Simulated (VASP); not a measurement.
Calculation: PBE GGA, VASP's PBE PAW potentials (set 64) (plane waves; VASP).

VASP input:

### POSCAR
```
SrTe(100) slab
1.0
  4.7546642579   0.0000000000   0.0000000000
  0.0000000000   4.7546642579   0.0000000000
  0.0000000000   0.0000000000  28.5926157631
Sr Te
4 4
direct
  0.0000000000   0.5000000000   0.3236230000
  0.5000000000   0.0000000000   0.4412080000
  0.0000000000   0.5000000000   0.5587920000
  0.5000000000   0.0000000000   0.6763770000
  0.0000000000   0.5000000000   0.4412080000
  0.5000000000   0.0000000000   0.3236230000
  0.0000000000   0.5000000000   0.6763770000
  0.5000000000   0.0000000000   0.5587920000
```

INCAR:
```
ALGO  =  Normal
DIPOL  =  0.5 0.5 0.5
EDIFF  =  1E-5
EDIFFG  =  -0.03
ENCUT  =  400
GGA  =  PE
IBRION  =  2
IDIPOL  =  3
ISIF  =  2
ISMEAR  =  0
LASPH  =  .True.
LCHARG  =  .False.
LDIPOL  =  .True.
LMAXMIX  =  4
LREAL  =  .False.
LWAVE  =  .True.
NELM  =  100
NELMIN  =  4
NSW  =  50
PREC  =  Normal
SIGMA  =  0.05
SYSTEM  =  SrTe(100) slab
```

KPOINTS:
```
Regular mesh
0
G
  4 4 1
0 0 0
```

POTCAR, in this order: Sr_sv Te (PBE.64 set). Program: vasp_std.

Output

OUTCAR:
```
 ion  position               nearest neighbor table
   1  0.000  0.500  0.324-   6 3.36   6 3.36   6 3.36   6 3.36   5 3.36   2 4.75   2 4.75   2 4.75
                             2 4.75
   2  0.500  0.000  0.441-   8 3.36   5 3.36   5 3.36   5 3.36   5 3.36   6 3.36   3 4.75   3 4.75
                             3 4.75   3 4.75   1 4.75   1 4.75   1 4.75   1 4.75
   3  0.000  0.500  0.559-   5 3.36   8 3.36   8 3.36   8 3.36   8 3.36   7 3.36   2 4.75   2 4.75
                             2 4.75   2 4.75   4 4.75   4 4.75   4 4.75   4 4.75
   4  0.500  0.000  0.676-   7 3.36   7 3.36   7 3.36   7 3.36   8 3.36   3 4.75   3 4.75   3 4.75
                             3 4.75
   5  0.000  0.500  0.441-   3 3.36   2 3.36   2 3.36   2 3.36   2 3.36   1 3.36
   6  0.500  0.000  0.324-   1 3.36   1 3.36   1 3.36   1 3.36   2 3.36
   7  0.000  0.500  0.676-   4 3.36   4 3.36   4 3.36   4 3.36   3 3.36
   8  0.500  0.000  0.559-   2 3.36   3 3.36   3 3.36   3 3.36   3 3.36   4 3.36
  LATTYP: Found a simple tetragonal cell.
 ALAT       =     4.7546642579
 C/A-ratio  =     6.0135930136
 Subroutine PRICEL returns:
 Original cell was already a primitive cell.
 Subroutine GETGRP returns: Found 16 space group operations
The static configuration has the point symmetry D_2d.
 The point group associated with its full space group is D_4h.
The dynamic configuration has the point symmetry D_2d.
 Subroutine INISYM returns: Found 16 space group operations
 Subroutine IBZKPT returns following result:
 Found      6 irreducible k-points:

 Following reciprocal coordinates:
            Coordinates               Weight
  0.000000  0.000000  0.000000      1.000000
  0.250000  0.000000  0.000000      4.000000
  0.500000  0.000000  0.000000      2.000000
  0.250000  0.250000  0.000000      4.000000
  0.500000  0.250000  0.000000      4.000000
  0.500000  0.500000  0.000000      1.000000
   k-points           NKPTS =      6   k-points in BZ     NKDIM =      6   number of bands    NBANDS=     38
   number of dos      NEDOS =    301   number of ions     NIONS =      8
   total plane-waves  NPLWV =  80640
   dimension x,y,z NGX =    24 NGY =   24 NGZ =  140
   dimension x,y,z NGXF=    48 NGYF=   48 NGZF=  280
   ions per type =               4   4
...
```

File OSZICAR:
```
       N       E                     dE             d eps       ncg     rms          rms(c)
DAV:   1     0.416946847466E+03    0.41695E+03   -0.23233E+04   544   0.106E+03
DAV:   2     0.126515230648E+02   -0.40430E+03   -0.39683E+03   586   0.264E+02
DAV:   3    -0.306844878479E+02   -0.43336E+02   -0.43186E+02   634   0.703E+01
DAV:   4    -0.331450705122E+02   -0.24606E+01   -0.24557E+01   712   0.188E+01
DAV:   5    -0.332602601340E+02   -0.11519E+00   -0.11517E+00   760   0.356E+00    0.281E+01
DAV:   6    -0.324070707963E+02    0.85319E+00   -0.15541E+00   528   0.401E+00    0.170E+01
DAV:   7    -0.322176706954E+02    0.18940E+00   -0.21256E+00   552   0.493E+00    0.186E+00
DAV:   8    -0.322119762468E+02    0.56944E-02   -0.34122E-01   680   0.162E+00    0.990E-01
DAV:   9    -0.322127115268E+02   -0.73528E-03   -0.18583E-02   632   0.391E-01    0.467E-01
DAV:  10    -0.322123204069E+02    0.39112E-03   -0.87000E-03   536   0.304E-01    0.132E-01
DAV:  11    -0.322122208541E+02    0.99553E-04   -0.14728E-03   616   0.112E-01    0.118E-01
DAV:  12    -0.322129715160E+02   -0.75066E-03   -0.12850E-03   516   0.883E-02    0.898E-02
DAV:  13    -0.322130697134E+02   -0.98197E-04   -0.12491E-03   528   0.876E-02    0.609E-02
DAV:  14    -0.322139345775E+02   -0.86486E-03   -0.20519E-04   484   0.475E-02    0.346E-02
DAV:  15    -0.322147193767E+02   -0.78480E-03   -0.11201E-04   414   0.371E-02    0.268E-02
DAV:  16    -0.322150541274E+02   -0.33475E-03   -0.52339E-05   432   0.219E-02    0.226E-02
DAV:  17    -0.322152491870E+02   -0.19506E-03   -0.14578E-05   370   0.133E-02    0.581E-03
DAV:  18    -0.322153361630E+02   -0.86976E-04   -0.12562E-05   378   0.772E-03    0.748E-03
DAV:  19    -0.322153533316E+02   -0.17169E-04   -0.18773E-06   352   0.386E-03    0.277E-03
DAV:  20    -0.322154136909E+02   -0.60359E-04   -0.86064E-06   358   0.499E-03    0.225E-03
DAV:  21    -0.322154272299E+02   -0.13539E-04   -0.53523E-07   330   0.183E-03    0.131E-03
DAV:  22    -0.322154637971E+02   -0.36567E-04   -0.26038E-06   322   0.246E-03    0.155E-03
DAV:  23    -0.322154725142E+02   -0.87172E-05   -0.81044E-07   336   0.151E-03
   1 F= -.32215473E+02 E0= -.32215473E+02  d E =-.322155E+02
       N       E                     dE             d eps       ncg     rms          rms(c)
DAV:   1    -0.322283752230E+02   -0.12911E-01   -0.13419E+00   456   0.424E+00    0.494E-01
DAV:   2    -0.322305408937E+02   -0.21657E-02   -0.37954E-02   512   0.776E-01    0.253E-01
DAV:   3    -0.322306274899E+02   -0.86596E-04   -0.30850E-03   688   0.146E-01    0.119E-01
DAV:   4    -0.322305908413E+02    0.36649E-04   -0.14468E-04   576   0.470E-02    0.526E-02
DAV:   5    -0.322305728834E+02    0.17958E-04   -0.56703E-05   488   0.295E-02    0.142E-02
DAV:   6    -0.322305778883E+02   -0.50049E-05   -0.22434E-05   432   0.145E-02
   2 F= -.32230578E+02 E0= -.32230578E+02  d E =-.151054E-01
       N       E                     dE             d eps       ncg     rms          rms(c)
DAV:   1    -0.322340513907E+02   -0.34785E-02   -0.12117E+01   456   0.128E+01    0.148E+00
DAV:   2    -0.322539494112E+02   -0.19898E-01   -0.33982E-01   512   0.234E+00    0.778E-01
DAV:   3    -0.322547681074E+02   -0.81870E-03   -0.26277E-02   704   0.433E-01    0.369E-01
DAV:   4    -0.322545424093E+02    0.22570E-03   -0.12917E-03   648   0.139E-01    0.158E-01
DAV:   5    -0.322545931642E+02   -0.50755E-04   -0.49143E-04   632   0.824E-02    0.445E-02
DAV:   6    -0.322547119669E+02   -0.11880E-03   -0.19896E-04   514   0.401E-02    0.380E-02
DAV:   7    -0.322547425185E+02   -0.30552E-04   -0.15310E-05   386   0.127E-02    0.239E-02
DAV:   8    -0.322548102616E+02   -0.67743E-04   -0.11873E-05   374   0.972E-03    0.136E-02
DAV:   9    -0.322548918016E+02   -0.81540E-04   -0.14575E-05   382   0.900E-03    0.409E-03
DAV:  10    -0.322549747858E+02   -0.82984E-04   -0.18180E-05   374   0.813E-03    0.403E-03
DAV:  11    -0.322550121819E+02   -0.37396E-04   -0.63667E-06   376   0.479E-03    0.251E-03
DAV:  12    -0.322550289041E+02   -0.16722E-04   -0.22702E-06   340   0.313E-03    0.179E-03
DAV:  13    -0.322550389174E+02   -0.10013E-04   -0.24029E-06   348   0.256E-03    0.105E-03
DAV:  14    -0.322550408337E+02   -0.19163E-05   -0.34451E-07   336   0.145E-03
   3 F= -.32255041E+02 E0= -.32255041E+02  d E =-.395683E-01
       N       E                     dE             d eps       ncg     rms          rms(c)
DAV:   1    -0.322547062764E+02    0.33264E-03   -0.73785E-01   456   0.317E+00    0.368E-01
DAV:   2    -0.322559206930E+02   -0.12144E-02   -0.21197E-02   512   0.581E-01    0.197E-01
DAV:   3    -0.322559692542E+02   -0.48561E-04   -0.16844E-03   704   0.107E-01    0.937E-02
DAV:   4    -0.322559490343E+02    0.20220E-04   -0.73178E-05   528   0.350E-02    0.393E-02
DAV:   5    -0.322559405077E+02    0.85265E-05   -0.33280E-05   448   0.209E-02
   4 F= -.32255941E+02 E0= -.32255941E+02  d E =-.404680E-01
       N       E                     dE             d eps       ncg     rms          rms(c)
DAV:   1    -0.322593330551E+02   -0.33840E-02   -0.82503E-01   456   0.399E+00    0.357E-01
DAV:   2    -0.322611751935E+02   -0.18421E-02   -0.26842E-02   498   0.732E-01    0.160E-01
DAV:   3    -0.322613100659E+02   -0.13487E-03   -0.18480E-03   656   0.119E-01    0.898E-02
DAV:   4    -0.322612968048E+02    0.13261E-04   -0.63381E-05   480   0.334E-02    0.450E-02
DAV:   5    -0.322613002449E+02   -0.34401E-05   -0.29242E-05   440   0.196E-02
   5 F= -.32261300E+02 E0= -.32261300E+02  d E =-.535974E-02
       N       E                     dE             d eps       ncg     rms          rms(c)
DAV:   1    -0.322509113851E+02    0.10385E-01   -0.74316E+00   456   0.120E+01    0.107E+00
DAV:   2    -0.322676799447E+02   -0.16769E-01   -0.24268E-01   498   0.220E+00    0.480E-01
DAV:   3    -0.322688936475E+02   -0.12137E-02   -0.16530E-02   656   0.358E-01    0.272E-01
DAV:   4    -0.322688180465E+02    0.75601E-04   -0.57430E-04   568   0.101E-01    0.134E-01
DAV:   5    -0.322688367037E+02   -0.18657E-04   -0.28607E-04   680   0.556E-02    0.369E-02
DAV:   6    -0.322688725697E+02   -0.35866E-04   -0.61170E-05   442   0.218E-02    0.186E-02
DAV:   7    -0.322688935253E+02   -0.20956E-04   -0.76586E-06   338   0.955E-03    0.105E-02
DAV:   8    -0.322689419189E+02   -0.48394E-04   -0.11116E-05   368   0.883E-03    0.457E-03
DAV:   9    -0.322689567851E+02   -0.14866E-04   -0.14872E-06   336   0.393E-03    0.347E-03
DAV:  10    -0.322689994497E+02   -0.42665E-04   -0.76302E-06   352   0.581E-03    0.280E-03
DAV:  11    -0.322690249006E+02   -0.25451E-04   -0.45528E-06   356   0.427E-03    0.370E-03
DAV:  12    -0.322690310479E+02   -0.61474E-05   -0.90333E-07   336   0.229E-03
   6 F= -.32269031E+02 E0= -.32269031E+02  d E =-.130905E-01
```

**OUTCAR**
```
------------------------ aborting loop because EDIFF is reached ----------------------------------------
  FORCE on cell =-STRESS in cart. coord.  units (eV):
  Direction    XX          YY          ZZ          XY          YZ          ZX
  --------------------------------------------------------------------------------------
  Total       -1.7371194     -1.7371194     -0.2664571      0.0000000      0.0000000     -0.0000000
  in kB       -4.3057287     -4.3057287     -0.6604567      0.0000000      0.0000000     -0.0000000
  external PRESSURE =      -3.0906380 kB  Pullay stress =       0.0000000 kB
  volume of cell :      646.39
      direct lattice vectors                 reciprocal lattice vectors
     4.754664258  0.000000000  0.000000000     0.210319792  0.000000000  0.000000000
     0.000000000  4.754664258  0.000000000     0.000000000  0.210319792  0.000000000
     0.000000000  0.000000000 28.592615763     0.000000000  0.000000000  0.034974065
 POSITION                                       TOTAL-FORCE (eV/Angst)
 -----------------------------------------------------------------------------------
      0.00000      2.37733      9.36052         0.000000      0.000000      0.006124
      2.37733      4.75466     12.56959        -0.000000      0.000000     -0.014183
      0.00000      2.37733     16.02303         0.000000     -0.000000      0.014183
      2.37733      4.75466     19.23210        -0.000000     -0.000000     -0.006124
      0.00000      2.37733     12.64439        -0.000000      0.000000      0.009881
      2.37733      4.75466      9.17988         0.000000      0.000000      0.015694
      0.00000      2.37733     19.41274        -0.000000     -0.000000     -0.015694
      2.37733      0.00000     15.94822        -0.000000      0.000000     -0.009881
 -----------------------------------------------------------------------------------
    total drift:                                0.000000      0.000000      0.000000
  FREE ENERGIE OF THE ION-ELECTRON SYSTEM (eV)
  ---------------------------------------------------
  free  energy   TOTEN  =       -32.2690310479 eV

  energy  without entropy=      -32.2690310479  energy(sigma->0) =      -32.26903105

 reached required accuracy - stopping structural energy minimisation
```
(Selected blocks of OUTCAR.)

CONTCAR:
```
SrTe(100) slab
   1.00000000000000
     4.7546642579000000    0.0000000000000000    0.0000000000000000
     0.0000000000000000    4.7546642579000000    0.0000000000000000
     0.0000000000000000    0.0000000000000000   28.5926157630999995
  Sr              Te
     4     4
Direct
     0.0000000000000000    0.5000000000000000    0.3273753978972355
     0.5000000000000000    1.0000000000000000    0.4396094849446185
     0.0000000000000000    0.5000000000000000    0.5603905150553815
     0.5000000000000000    1.0000000000000000    0.6726246021027645
     0.0000000000000000    0.5000000000000000    0.4422258162314530
     0.5000000000000000    1.0000000000000000    0.3210576745843380
     0.0000000000000000    0.5000000000000000    0.6789423254156622
     0.5000000000000000    0.0000000000000000    0.5577741837685469
```

The cell is a thin slab with vacuum, built from SrTe (rock salt): (100) face.
